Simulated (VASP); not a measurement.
Input:

```
ZrN
1.0
    0.00000     2.29784     2.29784
    2.30933     0.00000     2.29784
    2.30933     2.29784     0.00000
Zr N
1 1
Cartesian
  0.00000   0.00000   0.00000
  2.30933   2.29784   2.29784
```

Calculation: PBE GGA, VASP's PBE PAW potentials (set 64) (plane waves; VASP 6.6.1). Run with 600 eV cut-off, 12×12×12 Γ-centred mesh, first-order Methfessel-Paxton smearing of 0.10 eV, potentials Zr_sv N.

Question: Give the stress tensor in GPa (positive for a compressed cell).

Answer: 
```
-2.86   0.00   0.00
 0.00  -0.53   0.00
 0.00   0.00  -0.53
```
The pressure is its mean diagonal, -1.31 GPa.

The compound is ZrN in the rock salt structure. This cell was strained or had an atom moved on purpose. The electron count is odd and the run is not spin-polarised, which forces a metal.
